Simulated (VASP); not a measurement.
# MnF2 with PBE + U: from relaxation to properties, part 2 of 3

Aim: relax MnF2 with PBE + U, compute its properties on that cell and hold them against experiment. The start is a cell from a database of measured crystal structures.

VASP 6.6.1, plane waves and PAW; the level of theory is named at each step.

Still holding for the runs below: The magnetic order is the lowest of the few collinear ones that converged above; longer or canted patterns were not tried.

So far, gap on the k-mesh (eV): step 2 (magnetic order: ferromagnetic) 2.75; step 3 (magnetic order: antiferromagnetic within the cell) 3.86; step 6 (magnetic order: antiferromagnetic, q = (1/2, 1/2, 0)) 3.53; step 8 (full relaxation (PBE + U)) 3.87; step 9 (second relaxation) 3.87. The relaxed cell has a = 4.967, c = 3.353 Å (conventional setting).

### Step 10. Density, ELF and potential (PBE + U)

The relaxed cell gets a fresh self-consistent run, on a basis set for its own volume, to fix the density and to check the remaining stress.

Input file INCAR:

```
SYSTEM = MnF2
PREC = Accurate
ENCUT = 520
EDIFF = 1E-06
NELM = 100
ISMEAR = 0
SIGMA = 0.05
LREAL = .FALSE.
ALGO = Normal
GGA = PE
NBANDS = 36
ISPIN = 2
MAGMOM = 4.7 -4.7 -0.02 0.02 -0.02 0.02
LDAU = .TRUE.
LDAUTYPE = 2
LDAUL = 2 -1
LDAUU = 5 0
LDAUJ = 0 0
LDAUPRINT = 1
LASPH = .TRUE.
LMAXMIX = 4
LORBIT = 11
LWAVE = .FALSE.
LCHARG = .TRUE.
ISIF = 2
LELF = .TRUE.
LVHAR = .TRUE.
```

Input file POSCAR:

```
MnF2
1.0
    4.9671837439      0.0000000000      0.0000000000
    0.0000000000      4.9671837439      0.0000000000
    0.0000000000      0.0000000000      3.3528814683
Mn F
2 4
Direct
    0.0000000000      0.0000000000      0.0000000000
    0.5000000000      0.5000000000      0.5000000000
    0.3049592447      0.3049592447      0.0000000000
    0.1950407553      0.8049592447      0.5000000000
    0.6950407553      0.6950407553      0.0000000000
    0.8049592447      0.1950407553      0.5000000000
```

Input file KPOINTS:

```
Automatic mesh
0
Gamma
5 5 7
0 0 0
```

The projector-augmented-wave data sets are Mn_pv and F (PBE family, release 64).

Started as:

```sh
$ mpirun -np 8 vasp_std
```

The job ended after 14 s (8 MPI ranks of AMD EPYC 9R45, shared host; peak memory 0.98 GiB).

With spin, VASP writes an ELF for each channel.

Numbers from this step:

* bands: 40
* free energy (TOTEN): -37.59 eV
* Fermi energy: 0.7623 eV
* pressure: -0.02779 GPa
* least direct gap on the k-mesh: 3.894 eV

Valence electrons inside each PAW sphere by angular momentum. Sphere charges, by row:

| atom | s (e) | p (e) | d (e) | tot (e) |
| --- | --- | --- | --- | --- |
| Mn1 | 0.154 | 6.132 | 4.934 | 11.22 |
| Mn2 | 0.154 | 6.132 | 4.934 | 11.22 |
| F3 | 1.733 | 4.37 | 0 | 6.102 |
| F4 | 1.733 | 4.37 | 0 | 6.102 |
| F5 | 1.733 | 4.37 | 0 | 6.102 |
| F6 | 1.733 | 4.37 | 0 | 6.102 |

Spin density in the ab plane at fractional z = 0.000, with atoms of Mn and F within 0.2 Å of it.

Values in e/Å³, 14 rows by 14 columns, each cell a mean:
```
 5.0  2.3  0.5  0.1  0.0  0.0  0.0  0.0  0.0  0.0  0.0  0.2  1.0  3.7
 1.3  0.6  0.2  0.0  0.0  0.0  0.0  0.0  0.0  0.0  0.0  0.1  0.3  1.0
 0.2  0.1  0.1  0.0  0.0  0.0  0.0  0.0  0.0  0.0  0.0  0.0  0.1  0.2
 0.0  0.0  0.0  0.0  0.0  0.0  0.0  0.0  0.0  0.0  0.0  0.0  0.0  0.0
 0.0  0.0  0.0  0.0  0.0  0.0  0.0  0.0  0.0 -0.1  0.0  0.0  0.0  0.0
 0.0  0.0  0.0  0.0  0.0  0.0  0.0  0.0  0.0  0.0  0.0  0.0  0.0  0.0
 0.0  0.0  0.0  0.0  0.0  0.0  0.0  0.0  0.0  0.0  0.0  0.0  0.0  0.0
 0.0  0.0  0.0  0.0  0.0  0.0  0.0  0.0  0.0  0.0  0.0  0.0  0.0  0.0
 0.0  0.0  0.0  0.0  0.0  0.0  0.0  0.0  0.0  0.0  0.0  0.0  0.0  0.0
 0.0  0.0  0.0  0.0  0.0  0.0  0.0  0.0  0.0  0.0  0.0  0.0  0.0  0.0
 0.1  0.1  0.0  0.0  0.0  0.0  0.0  0.0  0.0  0.0  0.0  0.0  0.0  0.1
 0.6  0.3  0.1  0.0  0.0  0.0  0.0  0.0  0.0  0.0  0.0  0.1  0.2  0.5
 3.2  1.5  0.3  0.1  0.0  0.0  0.0  0.0  0.0  0.0  0.0  0.1  0.6  2.3
 6.8  3.2  0.6  0.1  0.0  0.0  0.0  0.0  0.0  0.0  0.0  0.2  1.3  5.0
```
Columns run along a (5.0 Å), rows up along b (5.0 Å). Atoms in or near the plane, at fractional coordinates: Mn at (0.00, 0.00), F at (0.30, 0.30), F at (0.70, 0.70).

ELF of up spins in the ab plane at fractional z = 0.000, with atoms of Mn and F within 0.2 Å of it. It is the smooth field of the valence electrons, not physical close to the nuclei.

Values, 14 rows by 14 columns, each cell a mean:
```
0.08 0.24 0.19 0.06 0.02 0.01 0.01 0.04 0.14 0.19 0.11 0.10 0.24 0.17
0.25 0.22 0.11 0.04 0.02 0.01 0.04 0.24 0.51 0.62 0.52 0.22 0.14 0.24
0.12 0.09 0.05 0.02 0.01 0.01 0.12 0.48 0.76 0.81 0.79 0.63 0.22 0.10
0.04 0.03 0.02 0.01 0.01 0.02 0.18 0.60 0.81 0.69 0.69 0.79 0.52 0.11
0.02 0.01 0.01 0.01 0.01 0.02 0.15 0.55 0.79 0.67 0.69 0.81 0.62 0.19
0.01 0.01 0.02 0.05 0.07 0.04 0.06 0.30 0.68 0.79 0.81 0.76 0.51 0.14
0.01 0.05 0.20 0.37 0.42 0.27 0.10 0.09 0.30 0.55 0.60 0.48 0.24 0.04
0.02 0.21 0.53 0.73 0.76 0.67 0.37 0.10 0.06 0.15 0.18 0.12 0.04 0.01
0.05 0.36 0.72 0.81 0.74 0.78 0.67 0.27 0.04 0.02 0.02 0.01 0.01 0.01
0.05 0.33 0.74 0.76 0.56 0.74 0.76 0.42 0.07 0.01 0.01 0.01 0.02 0.02
0.07 0.14 0.56 0.79 0.76 0.81 0.73 0.37 0.05 0.01 0.01 0.02 0.04 0.06
0.21 0.14 0.20 0.56 0.74 0.72 0.53 0.20 0.02 0.01 0.02 0.05 0.11 0.19
0.19 0.25 0.14 0.14 0.33 0.36 0.21 0.05 0.01 0.01 0.03 0.09 0.22 0.24
0.01 0.19 0.21 0.07 0.05 0.05 0.02 0.01 0.01 0.02 0.04 0.12 0.25 0.08
```
Columns run along a (5.0 Å), rows up along b (5.0 Å). Atoms in or near the plane, at fractional coordinates: Mn at (0.00, 0.00), F at (0.30, 0.30), F at (0.70, 0.70).

Valence density in the ab plane at fractional z = 0.000, with atoms of Mn and F within 0.2 Å of it. It is the smooth field of the valence electrons, not physical close to the nuclei.

Ten steps, logarithmic in the rise over the least value, from '_' (0 e/Å³) to '@' (16 e/Å³), each cell a mean:
```
@@##==..____________..::**%%
**++::__________..::--::--**
::..__________..==****==::::
______________::**%%%%**--..
______________::**%%%%**::__
______________::==****==..__
______..........::::::..____
____::--++==::..____________
__..--**%%##==..____________
__..==%%@@%%++..____________
....--**%%**--..__________..
==--::--==--::__________::==
%%**--......__________..++##
@@%%==..______________::**@@
```
Columns run along a (5.0 Å), rows up along b (5.0 Å). Atoms in or near the plane, at fractional coordinates: Mn at (0.00, 0.00), F at (0.30, 0.30), F at (0.70, 0.70).

In this run the pressure is -0.03 GPa, small enough to go on.

### Step 11. Band structure (PBE + U)

The mesh alone shows little of the dispersion and can miss band extrema, so KPOINTS_OPT adds a path through the symmetry points after the self-consistent cycle.

Input file INCAR:

```
SYSTEM = MnF2
PREC = Accurate
ENCUT = 520
EDIFF = 1E-06
NELM = 100
ISMEAR = 0
SIGMA = 0.05
LREAL = .FALSE.
ALGO = Normal
GGA = PE
NBANDS = 46
ISPIN = 2
MAGMOM = 4.702 -4.702 -0.015 0.015 -0.015 0.015
LDAU = .TRUE.
LDAUTYPE = 2
LDAUL = 2 -1
LDAUU = 5 0
LDAUJ = 0 0
LDAUPRINT = 1
LASPH = .TRUE.
LMAXMIX = 4
LORBIT = 11
LWAVE = .FALSE.
LCHARG = .FALSE.
KPAR = 8
```

POSCAR is that of step 10.

KPOINTS is that of step 10.

Input file KPOINTS_OPT:

```
Line mode
16
Line-mode
Reciprocal
  0.00000000   0.00000000   0.00000000 GAMMA
  0.00000000   0.50000000   0.00000000 X

  0.00000000   0.50000000   0.00000000 X
  0.50000000   0.50000000   0.00000000 M

  0.50000000   0.50000000   0.00000000 M
  0.00000000   0.00000000   0.00000000 GAMMA

  0.00000000   0.00000000   0.00000000 GAMMA
  0.00000000   0.00000000   0.50000000 Z

  0.00000000   0.00000000   0.50000000 Z
  0.00000000   0.50000000   0.50000000 R

  0.00000000   0.50000000   0.50000000 R
  0.50000000   0.50000000   0.50000000 A

  0.50000000   0.50000000   0.50000000 A
  0.00000000   0.00000000   0.50000000 Z

  0.00000000   0.50000000   0.00000000 X
  0.00000000   0.50000000   0.50000000 R

  0.50000000   0.50000000   0.00000000 M
  0.50000000   0.50000000   0.50000000 A
```

Started as:

```sh
$ mpirun -np 8 vasp_std
```

The job ended after 45 s (8 MPI ranks; peak memory 3.3 GiB; 5.9 min of CPU time).

This step gave:

| Item | Value |
| --- | --- |
| electronic steps | 16 |
| bands | 46 |
| Fermi energy | 0.8469 eV |
| pressure | -0.04486 GPa |
| least gap on mesh and path | 3.864 eV |
| least direct gap on mesh and path | 3.894 eV |
| valence top at k | 0, 0.5, 0 |

Spin up. Electronic bands along the path, in eV, zero at the valence-band top; v1 is the highest filled band, c1 the lowest empty one:

| point | v4 | v3 | v2 | v1 | c1 | c2 | c3 | c4 |
| --- | --- | --- | --- | --- | --- | --- | --- | --- |
| Γ | -1.77 | -1.46 | -0.49 | -0.03 | 3.86 | 6.31 | 6.89 | 6.99 |
| 0.53 of the way | -1.73 | -1.39 | -0.31 | -0.01 | 4.61 | 6.34 | 6.89 | 6.97 |
| X | -1.71 | -1.35 | -0.19 | 0.00 | 5.84 | 6.12 | 6.62 | 6.88 |
| 0.53 of the way | -1.73 | -1.21 | -0.50 | -0.02 | 5.94 | 6.37 | 6.90 | 6.97 |
| M | -1.76 | -1.13 | -0.81 | -0.04 | 6.03 | 6.49 | 6.93 | 6.98 |
| 0.53 of the way | -1.70 | -1.30 | -0.27 | -0.03 | 4.97 | 6.32 | 6.89 | 6.98 |
| Γ | -1.77 | -1.46 | -0.49 | -0.03 | 3.86 | 6.31 | 6.89 | 6.99 |
| 0.53 of the way | -1.53 | -1.32 | -0.53 | -0.50 | 5.44 | 6.68 | 6.76 | 6.77 |
| Z | -1.52 | -1.12 | -0.72 | -0.52 | 6.63 | 6.65 | 6.71 | 7.38 |
| 0.53 of the way | -1.57 | -1.21 | -0.78 | -0.28 | 6.63 | 6.65 | 6.86 | 7.30 |
| R | -1.64 | -1.30 | -0.82 | -0.11 | 6.63 | 6.64 | 6.96 | 7.25 |
| 0.47 of the way | -1.60 | -1.32 | -0.79 | -0.17 | 6.64 | 6.67 | 6.97 | 7.24 |
| A | -1.57 | -1.36 | -0.74 | -0.25 | 6.65 | 6.70 | 6.98 | 7.23 |
| 0.47 of the way | -1.61 | -1.26 | -0.73 | -0.11 | 6.65 | 6.65 | 6.96 | 7.22 |
| Z | -1.52 | -1.12 | -0.72 | -0.52 | 6.63 | 6.65 | 6.71 | 7.38 |
| jump to X | -1.71 | -1.35 | -0.19 | 0.00 | 5.84 | 6.12 | 6.62 | 6.88 |
| 0.53 of the way | -1.48 | -1.46 | -0.57 | -0.16 | 6.62 | 6.69 | 6.76 | 6.77 |
| R | -1.64 | -1.30 | -0.82 | -0.11 | 6.63 | 6.64 | 6.96 | 7.25 |
| jump to M | -1.76 | -1.13 | -0.81 | -0.04 | 6.03 | 6.49 | 6.93 | 6.98 |
| 0.47 of the way | -1.60 | -1.30 | -0.54 | -0.36 | 6.61 | 6.82 | 6.83 | 6.84 |
| A | -1.57 | -1.36 | -0.74 | -0.25 | 6.65 | 6.70 | 6.98 | 7.23 |

Of the projections kept (Mn, F), the largest for each band there; the rest of the weight can lie on other orbitals:

| point | v4 | v3 | v2 | v1 | c1 | c2 | c3 | c4 |
| --- | --- | --- | --- | --- | --- | --- | --- | --- |
| Γ | Mn 0.84 | Mn 0.78 | Mn 0.71 | Mn 0.61 | Mn 0.66 | Mn 0.98 | Mn 0.94 | Mn 0.99 |
| X | Mn 0.79 | Mn 0.70 | Mn 0.62 | Mn 0.60 | Mn 0.51 | Mn 0.84 | Mn 0.81 | Mn 0.96 |
| M | Mn 0.84 | Mn 0.56 | Mn 0.79 | Mn 0.61 | Mn 0.83 | Mn 0.98 | Mn 0.96 | Mn 0.98 |
| Γ | Mn 0.84 | Mn 0.78 | Mn 0.71 | Mn 0.61 | Mn 0.66 | Mn 0.98 | Mn 0.94 | Mn 0.99 |
| Z | Mn 0.64 | Mn 0.61 | Mn 0.67 | Mn 0.73 | Mn 0.92 | Mn 0.96 | Mn 0.93 | Mn 0.95 |
| R | Mn 0.67 | Mn 0.67 | Mn 0.71 | Mn 0.62 | Mn 0.94 | Mn 0.98 | Mn 0.97 | Mn 0.93 |

Spin down. The electronic bands at the labelled points (eV, zero at the valence-band top; v1 is the highest filled band, c1 the lowest empty one):

| point | v4 | v3 | v2 | v1 | c1 | c2 | c3 | c4 |
| --- | --- | --- | --- | --- | --- | --- | --- | --- |
| Γ | -1.77 | -1.46 | -0.49 | -0.03 | 3.86 | 6.31 | 6.89 | 6.99 |
| 0.53 of the way | -1.73 | -1.39 | -0.31 | -0.01 | 4.61 | 6.34 | 6.89 | 6.97 |
| X | -1.71 | -1.35 | -0.19 | 0.00 | 5.84 | 6.12 | 6.62 | 6.88 |
| 0.53 of the way | -1.73 | -1.21 | -0.50 | -0.02 | 5.94 | 6.37 | 6.90 | 6.97 |
| M | -1.76 | -1.13 | -0.81 | -0.04 | 6.03 | 6.49 | 6.93 | 6.98 |
| 0.53 of the way | -1.76 | -1.29 | -0.55 | 0.00 | 4.89 | 6.39 | 6.89 | 6.96 |
| Γ | -1.77 | -1.46 | -0.49 | -0.03 | 3.86 | 6.31 | 6.89 | 6.99 |
| 0.53 of the way | -1.53 | -1.32 | -0.53 | -0.50 | 5.44 | 6.68 | 6.76 | 6.77 |
| Z | -1.52 | -1.12 | -0.72 | -0.52 | 6.63 | 6.65 | 6.71 | 7.38 |
| 0.53 of the way | -1.57 | -1.21 | -0.78 | -0.28 | 6.63 | 6.65 | 6.86 | 7.30 |
| R | -1.64 | -1.30 | -0.82 | -0.11 | 6.63 | 6.64 | 6.96 | 7.25 |
| 0.47 of the way | -1.60 | -1.32 | -0.79 | -0.17 | 6.64 | 6.67 | 6.97 | 7.24 |
| A | -1.57 | -1.36 | -0.74 | -0.25 | 6.65 | 6.70 | 6.98 | 7.23 |
| 0.47 of the way | -1.55 | -1.27 | -0.83 | -0.36 | 6.62 | 6.67 | 6.89 | 7.31 |
| Z | -1.52 | -1.12 | -0.72 | -0.52 | 6.63 | 6.65 | 6.71 | 7.38 |
| jump to X | -1.71 | -1.35 | -0.19 | 0.00 | 5.84 | 6.12 | 6.62 | 6.88 |
| 0.53 of the way | -1.48 | -1.46 | -0.57 | -0.16 | 6.62 | 6.69 | 6.76 | 6.77 |
| R | -1.64 | -1.30 | -0.82 | -0.11 | 6.63 | 6.64 | 6.96 | 7.25 |
| jump to M | -1.76 | -1.13 | -0.81 | -0.04 | 6.03 | 6.49 | 6.93 | 6.98 |
| 0.47 of the way | -1.60 | -1.30 | -0.54 | -0.36 | 6.61 | 6.82 | 6.83 | 6.84 |
| A | -1.57 | -1.36 | -0.74 | -0.25 | 6.65 | 6.70 | 6.98 | 7.23 |

Of the projections kept (Mn, F), the largest for each band there; the rest of the weight can lie on other orbitals:

| point | v4 | v3 | v2 | v1 | c1 | c2 | c3 | c4 |
| --- | --- | --- | --- | --- | --- | --- | --- | --- |
| Γ | Mn 0.84 | Mn 0.78 | Mn 0.71 | Mn 0.61 | Mn 0.66 | Mn 0.98 | Mn 0.94 | Mn 0.99 |
| X | Mn 0.79 | Mn 0.70 | Mn 0.62 | Mn 0.60 | Mn 0.51 | Mn 0.84 | Mn 0.81 | Mn 0.96 |
| M | Mn 0.84 | Mn 0.56 | Mn 0.79 | Mn 0.61 | Mn 0.83 | Mn 0.98 | Mn 0.96 | Mn 0.98 |
| Γ | Mn 0.84 | Mn 0.78 | Mn 0.71 | Mn 0.61 | Mn 0.66 | Mn 0.98 | Mn 0.94 | Mn 0.99 |
| Z | Mn 0.64 | Mn 0.61 | Mn 0.67 | Mn 0.73 | Mn 0.92 | Mn 0.96 | Mn 0.93 | Mn 0.95 |
| R | Mn 0.67 | Mn 0.67 | Mn 0.71 | Mn 0.62 | Mn 0.94 | Mn 0.98 | Mn 0.97 | Mn 0.93 |

The path finds the gap of the mesh within 0.02 eV, so the mesh comes close to both band edges.

### Step 12. Total and projected DOS (PBE + U)

A density of states needs more k-points than a total energy; ISMEAR = -5 takes tetrahedra, and LORBIT projects the states on the PAW spheres. The mesh is finer than in the run before.

Edit INCAR of step 11 so:

```diff
@@ -5,3 +5,3 @@
 NELM = 100
-ISMEAR = 0
+ISMEAR = -5
 SIGMA = 0.05
@@ -25 +25,2 @@
 KPAR = 8
+NEDOS = 2001
```

POSCAR is that of step 11.

Input file KPOINTS:

```
Automatic mesh
0
Gamma
7 7 10
0 0 0
```

Started as:

```sh
$ mpirun -np 8 vasp_std
```

The job ended after 31 s (8 MPI ranks; peak memory 3.6 GiB; 4 min of CPU time).

Numbers from this step:

```
irreducible k points : 60
Fermi energy         : 0.5757 eV
pressure             : -0.04440 GPa
valence top at k     : 0.4286, 0, 0
gap on the k-mesh    : 3.865 eV
```

The density of states has structure finer than the step of the table below, so its rows give means over 0.5 eV, whole bins alone (the curve runs from -12.0 to 8.27 eV). Peaks (eV: height): total up -4.60: 6.36, -3.11: 5.93, -2.30: 5.72, 6.89: 7.89; total down -4.60: 5.54, -3.11: 7.42, 6.66: 7.50, 6.89: 8.42; F p up -4.60: 3.10, -3.68: 2.47, -3.11: 4.35, -2.19: 3.79; F p down -4.60: 2.78, -4.14: 2.62, -3.11: 4.60, -2.30: 4.37; Mn d up -1.73: 4.24, 6.66: 6.03, 6.89: 6.54, 7.69: 3.16.

States under -12.0 eV and over 8.3 eV are left out. Table of density of states by energy, zero at the valence-band top; means over each step; 7 of 10 lines; values in states/eV/cell:

| energy (eV) | total up | total down | F p up | F p down | Mn d up | Mn d down | Mn s up |
| --- | --- | --- | --- | --- | --- | --- | --- |
| -6.0 | 0 | 0 | 0 | 0 | 0 | 0 | 0 |
| -5.5 | 0.110 | 0.0889 | 0.0516 | 0.0504 | 0.0174 | 0.0170 | 0.00542 |
| -5.0 | 1.64 | 2.35 | 1.01 | 1.07 | 0.364 | 0.390 | 0.0719 |
| -4.5 | 4.46 | 3.84 | 2.12 | 2.16 | 0.956 | 0.965 | 0.0882 |
| -4.0 | 3.67 | 3.12 | 1.88 | 1.88 | 0.598 | 0.594 | 0.0358 |
| -3.5 | 4.18 | 4.30 | 2.65 | 2.64 | 0.521 | 0.517 | 0.0362 |
| -3.0 | 4.14 | 4.45 | 2.83 | 2.86 | 0.487 | 0.492 | 0.0107 |
| -2.5 | 4.06 | 4.08 | 2.90 | 2.98 | 0.271 | 0.275 | 0.00611 |
| -2.0 | 3.39 | 3.42 | 1.56 | 1.45 | 1.45 | 1.45 | 0.00816 |
| -1.5 | 3.96 | 3.86 | 1.13 | 1.04 | 2.65 | 2.44 | 0.00360 |
| -1.0 | 0.583 | 0.911 | 0.227 | 0.243 | 0.417 | 0.454 | 0.00124 |
| -0.5 | 2.17 | 2.55 | 0.703 | 0.727 | 1.43 | 1.47 | 0.00647 |
| 0.0 | 1.62 | 1.04 | 0.496 | 0.451 | 0.812 | 0.746 | 6.4e-4 |
| 0.5 | 0 | 0 | 0 | 0 | 0 | 0 | 0 |
| 1.0 | 0 | 0 | 0 | 0 | 0 | 0 | 0 |
| 1.5 | 0 | 0 | 0 | 0 | 0 | 0 | 0 |
| 2.0 | 0 | 0 | 0 | 0 | 0 | 0 | 0 |
| 2.5 | 0 | 0 | 0 | 0 | 0 | 0 | 0 |
| 3.0 | 0 | 0 | 0 | 0 | 0 | 0 | 0 |
| 3.5 | 0 | 0 | 0 | 0 | 0 | 0 | 0 |
| 4.0 | 0.0217 | 0.0223 | 7.9e-4 | 8.0e-4 | 7.1e-5 | 7.1e-5 | 0.00505 |
| 4.5 | 0.0942 | 0.0965 | 0.00626 | 0.00626 | 8.5e-4 | 8.5e-4 | 0.0207 |
| 5.0 | 0.163 | 0.167 | 0.0150 | 0.0150 | 0.00400 | 0.00400 | 0.0338 |
| 5.5 | 0.277 | 0.296 | 0.0305 | 0.0305 | 0.0185 | 0.0186 | 0.0550 |
| 6.0 | 0.510 | 0.426 | 0.0436 | 0.0439 | 0.113 | 0.111 | 0.0713 |
| 6.5 | 3.13 | 3.13 | 0.133 | 0.125 | 2.41 | 2.27 | 0.0751 |
| 7.0 | 4.06 | 3.86 | 0.152 | 0.150 | 3.08 | 3.07 | 0.0738 |
| 7.5 | 2.65 | 3.06 | 0.172 | 0.172 | 2.19 | 2.20 | 0.0535 |
| 8.0 | 1.12 | 1.25 | 0.141 | 0.141 | 0.565 | 0.567 | 0.0865 |

The gap on this mesh is 3.87 eV. In the top eV of the valence band the largest shares in the PAW spheres are Mn d 60 % and F p 32 %. The rest lies in smaller channels or between the spheres.

### Step 13. Vibrations at Γ (PBE + U)

Zone-centre modes test whether the atoms sit at a minimum within this cell. IBRION = 6 takes the force constants from differences of forces between displaced cells, so the forces must be tight.

Edit INCAR of step 12 so:

```diff
@@ -3,5 +3,5 @@
 ENCUT = 520
-EDIFF = 1E-06
+EDIFF = 1E-08
 NELM = 100
-ISMEAR = -5
+ISMEAR = 0
 SIGMA = 0.05
@@ -10,3 +10,3 @@
 GGA = PE
-NBANDS = 46
+NBANDS = 36
 ISPIN = 2
@@ -25,2 +25,6 @@
 KPAR = 8
-NEDOS = 2001
+IBRION = 6
+NFREE = 2
+POTIM = 0.015
+ISIF = 2
+NSW = 1
```

POSCAR is that of step 12.

Input file KPOINTS:

```
Automatic mesh
0
Gamma
5 5 7
0 0 0
```

Started as:

```sh
$ mpirun -np 8 vasp_std
```

The job ended after 2.4 min (8 MPI ranks; peak memory 4.7 GiB).

The last energy, forces, stress and levels in OUTCAR belong to the last displaced cell, not to the cell of POSCAR.

Numbers from this step:

* bands: 36
* irreducible k points: 24
* pressure of the cell: -0.01742 GPa
* largest force of the cell: 0.002490 eV/Å

Transverse limit, no LO-TO splitting. The modes at Γ (shares of kinetic energy by element, %):

| mode | frequency (cm⁻¹) | symmetry | Mn % | F % |
| --- | --- | --- | --- | --- |
| 1 | -0.2 | acoustic | 59 | 41 |
| 2 | -0.2 | acoustic | 59 | 41 |
| 3 | -0.2 | acoustic | 59 | 41 |
| 4 | 67.5 | Bg | 0 | 100 |
| 5 | 121.0 | Bu | 76 | 24 |
| 6 | 158.9 | Eu | 26 | 74 |
| 7 | 158.9 | Eu | 26 | 74 |
| 8 | 221.9 | A2g | 0 | 100 |
| 9 | 234.9 | Eg | 0 | 100 |
| 10 | 234.9 | Eg | 0 | 100 |
| 11 | 248.5 | Eu | 97 | 3 |
| 12 | 248.5 | Eu | 97 | 3 |
| 13 | 284.6 | A2u | 41 | 59 |
| 14 | 319.6 | Bu | 24 | 76 |
| 15 | 326.1 | A1g | 0 | 100 |
| 16 | 349.1 | Eu | 18 | 82 |
| 17 | 349.1 | Eu | 18 | 82 |
| 18 | 454.6 | Bg | 0 | 100 |

Displacements in mode 4 (67.5 cm⁻¹), the largest set to 1:
```
Mn1  0.00  0.00  0.00
Mn2  0.00  0.00  0.00
F3   1.00 -1.00  0.00
F4  -1.00 -1.00  0.00
F5  -1.00  1.00  0.00
F6   1.00  1.00  0.00
```

Displacements in mode 8 (221.9 cm⁻¹), the largest set to 1:
```
Mn1  0.00  0.00  0.00
Mn2  0.00  0.00  0.00
F3   1.00 -1.00  0.00
F4   1.00  1.00  0.00
F5  -1.00  1.00  0.00
F6  -1.00 -1.00  0.00
```

The three acoustic modes lie within 0.2 cm⁻¹ of zero, and all others are real. By the characters of their eigenvectors the optical modes sort into (cm⁻¹) Raman active: Bg 67, Eg 235, A1g 326, Bg 455; infrared active: Eu 159, Eu 249, A2u 285, Eu 349; silent: Bu 121, A2g 222, Bu 320. B labels carry no number here, since it depends on the setting of the axes. With a centre of inversion no mode is active in both.

(Part 2 of 3 ends here.)

[Lines on the potential files, build, host, timing and source positions are cut from VASP's logs without a mark.]

[Logs are printed without paths, hosts, clocks, repeated set-up lines and the standing remarks that a program may print on its own settings, such as how far it seeks lower states.]

[Hosts, paths, dates, database ids (printed as entryN), source tags and the programs' standing remarks are cut or masked in the printed files.]

[A measured line is paired with the nearest computed mode of its activity, which favours agreement.]

[In band tables of VASP the shares of atoms and orbitals are scaled to a sum of 1 inside the atoms' spheres.]
